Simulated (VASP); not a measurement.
These are PBE GGA with spin-orbit coupling, VASP's PBE PAW potentials (set 64) (plane waves; VASP) values and carry that method's errors.

A VASP calculation is set up with these files.

**POSCAR**
```
GaIn3P4
1
    5.8440890166     0.0000000000     0.0000000000
    0.0000000000     5.8440890166     0.0000000000
    0.0000000000     0.0000000000     5.8440890166
In P Ga
3 4 1
Direct
  0.0000000000   0.0000000000   0.0000000000
  0.5000000000   0.5000000000   0.0000000000
  0.5000000000   0.0000000000   0.5000000000
  0.2390424554   0.2609575446   0.2609575446
  0.7609575446   0.7390424554   0.2609575446
  0.7609575446   0.2609575446   0.7390424554
  0.2390424554   0.7390424554   0.7390424554
  0.0000000000   0.5000000000   0.5000000000
```

INCAR:
```
# general
SYSTEM     = GaIn3P4
PREC       = Accurate
ENCUT      = 400   # plane-wave cut-off (eV)
LREAL      = F   # projection in real space or not
LASPH      = T

# electronic loop
EDIFF      = 1E-6
NELM       = 100
ALGO       = Normal
LMAXMIX    = 4   # l cut-off of mixed one-centre charges

# smearing
ISMEAR     = 0   # Gaussian
SIGMA      = 0.05

# functional
GGA        = PE
GGA_COMPAT = F

# spin
MAGMOM     = 0 0 0 0 0 0 0 0 0 0 0 0 0 0 0 0 0 0 0 0 0 0 0 0
LSORBIT    = T

# output
LWAVE      = T
LCHARG     = F
```

### KPOINTS
```
Automatic
0
Gamma
  4 4 4
0 0 0
```

POTCAR, in this order: In_d P Ga_d (PBE.64 set). Program: vasp_ncl.

Output of the run:

**OSZICAR**
```
       N       E                     dE             d eps       ncg     rms          rms(c)
DAV:   1     0.731599449361E+03    0.73160E+03   -0.26590E+04  1906   0.172E+03
DAV:   2     0.983647201977E+02   -0.63323E+03   -0.61615E+03  1972   0.506E+02
DAV:   3    -0.249222214361E+02   -0.12329E+03   -0.11729E+03  2164   0.220E+02
DAV:   4    -0.353785022168E+02   -0.10456E+02   -0.10316E+02  2392   0.610E+01
DAV:   5    -0.357872425253E+02   -0.40874E+00   -0.40668E+00  2832   0.128E+01    0.110E+01
DAV:   6    -0.343895422528E+02    0.13977E+01   -0.30690E+00  2626   0.179E+01    0.597E+00
DAV:   7    -0.343211562288E+02    0.68386E-01   -0.13696E+00  2904   0.525E+00    0.252E+00
DAV:   8    -0.343150305817E+02    0.61256E-02   -0.13429E-01  2518   0.335E+00    0.164E+00
DAV:   9    -0.343184567345E+02   -0.34262E-02   -0.15551E-02  2748   0.603E-01    0.640E-01
DAV:  10    -0.343191989637E+02   -0.74223E-03   -0.11107E-02  2648   0.113E+00    0.320E-01
DAV:  11    -0.343196078442E+02   -0.40888E-03   -0.43815E-03  2404   0.638E-01    0.550E-02
DAV:  12    -0.343196242097E+02   -0.16366E-04   -0.27328E-04  2672   0.100E-01    0.607E-02
DAV:  13    -0.343196278325E+02   -0.36228E-05   -0.26775E-05  2816   0.249E-02    0.378E-02
DAV:  14    -0.343196290829E+02   -0.12504E-05   -0.21388E-05  1932   0.261E-02    0.244E-02
DAV:  15    -0.343196283266E+02    0.75636E-06   -0.14981E-05  2688   0.288E-02    0.495E-03
DAV:  16    -0.343196285166E+02   -0.18998E-06   -0.12682E-06  1398   0.725E-03
   1 F= -.34319629E+02 E0= -.34319629E+02  d E =-.327508E-12  mag=     0.0000     0.0000    -0.0000
```

File OUTCAR:
```
------------------------ aborting loop because EDIFF is reached ----------------------------------------
  FORCE on cell =-STRESS in cart. coord.  units (eV):
  Direction    XX          YY          ZZ          XY          YZ          ZX
  --------------------------------------------------------------------------------------
  Total       -0.1130661     -0.1130661     -0.1130661      0.0000000     -0.0000000      0.0000000
  in kB       -0.9075958     -0.9075958     -0.9075958      0.0000000     -0.0000000      0.0000000
  external PRESSURE =      -0.9075958 kB  Pullay stress =       0.0000000 kB
  volume of cell :      199.60
      direct lattice vectors                 reciprocal lattice vectors
     5.844089017  0.000000000  0.000000000     0.171113068  0.000000000  0.000000000
     0.000000000  5.844089017  0.000000000     0.000000000  0.171113068  0.000000000
     0.000000000  0.000000000  5.844089017     0.000000000  0.000000000  0.171113068
 POSITION                                       TOTAL-FORCE (eV/Angst)
 -----------------------------------------------------------------------------------
      0.00000      0.00000      0.00000         0.000000     -0.000000      0.000000
      2.92204      2.92204      0.00000         0.000000     -0.000000      0.000000
      2.92204      0.00000      2.92204         0.000000      0.000000      0.000000
      1.39699      1.52506      1.52506         0.011498     -0.011498     -0.011498
      4.44710      4.31903      1.52506        -0.011498      0.011498     -0.011498
      4.44710      1.52506      4.31903        -0.011498     -0.011498      0.011498
      1.39699      4.31903      4.31903         0.011498      0.011498      0.011498
      0.00000      2.92204      2.92204         0.000000      0.000000      0.000000
 -----------------------------------------------------------------------------------
    total drift:                               -0.000000     -0.000000     -0.000000
  FREE ENERGIE OF THE ION-ELECTRON SYSTEM (eV)
  ---------------------------------------------------
  free  energy   TOTEN  =       -34.3196285166 eV

  energy  without entropy=      -34.3196285166  energy(sigma->0) =      -34.31962852

 Ion:    1  E_soc:     -0.0707514

 Ion:    2  E_soc:     -0.0707514

 Ion:    3  E_soc:     -0.0707514

 Ion:    4  E_soc:     -0.0010723

 Ion:    5  E_soc:     -0.0010723

 Ion:    6  E_soc:     -0.0010723

 Ion:    7  E_soc:     -0.0010723

 Ion:    8  E_soc:     -0.0110306
```
(Selected blocks of OUTCAR.)

**OUTCAR**
```
 val. band max:        4.6628456606   @ k =   0.0000   0.0000   0.0000

 cond. band min:       5.2523363675   @ k =   0.0000   0.0000   0.0000


 Fermi energy:         4.8958340080

 k-point     1 :       0.0000    0.0000    0.0000
  band No.  band energies     occupation
      1     -10.1479      1.00000
      2     -10.1479      1.00000
      3     -10.1479      1.00000
      4     -10.1479      1.00000
      5      -9.9708      1.00000
      6      -9.9708      1.00000
      7      -9.9507      1.00000
      8      -9.9507      1.00000
      9      -9.9507      1.00000
     10      -9.9507      1.00000
     11      -9.8922      1.00000
     12      -9.8922      1.00000
     13      -9.8922      1.00000
     14      -9.8922      1.00000
     15      -9.8862      1.00000
     16      -9.8862      1.00000
     17      -9.7028      1.00000
     18      -9.7028      1.00000
     19      -9.6629      1.00000
     20      -9.6629      1.00000
     21      -9.6629      1.00000
     22      -9.6629      1.00000
     23      -9.1551      1.00000
     24      -9.1551      1.00000
     25      -9.1551      1.00000
     26      -9.1551      1.00000
     27      -9.1372      1.00000
     28      -9.1372      1.00000
     29      -9.0446      1.00000
     30      -9.0446      1.00000
     31      -9.0310      1.00000
     32      -9.0310      1.00000
     33      -9.0310      1.00000
     34      -9.0310      1.00000
     35      -9.0172      1.00000
     36      -9.0172      1.00000
     37      -9.0136      1.00000
     38      -9.0136      1.00000
     39      -9.0136      1.00000
     40      -9.0136      1.00000
     41      -6.8213      1.00000
     42      -6.8213      1.00000
     43      -4.4844      1.00000
     44      -4.4844      1.00000
     45      -4.4820      1.00000
     46      -4.4820      1.00000
     47      -4.4820      1.00000
     48      -4.4820      1.00000
     49      -1.6680      1.00000
     50      -1.6680      1.00000
     51      -0.9048      1.00000
...
```
